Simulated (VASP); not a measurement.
Take MgSe (rock salt), without spin-orbit terms, in VASP with PAW potentials, and its band gap.

**Question.** One run gives 2.61 eV. Which level is it?
A) revTPSS (own cell)
B) HSE06 (PBE cell)
C) optB88-vdW (own cell)
D) PBE-D4 (own cell)

**Answer.** B, HSE06 (PBE cell).  The others give 1.82 (optB88-vdW (own cell)), 1.81 (PBE-D4 (own cell)), 2.07 (revTPSS (own cell)).

Only levels that ran to the end are used. Left out are those held back, those with too coarse a band path, GW runs whose mesh misses a band edge, hybrids' fits of cells that aren't cubic and levels without matching references; a question may draw on a part of the rest.

The compound is MgSe in the rock salt structure.
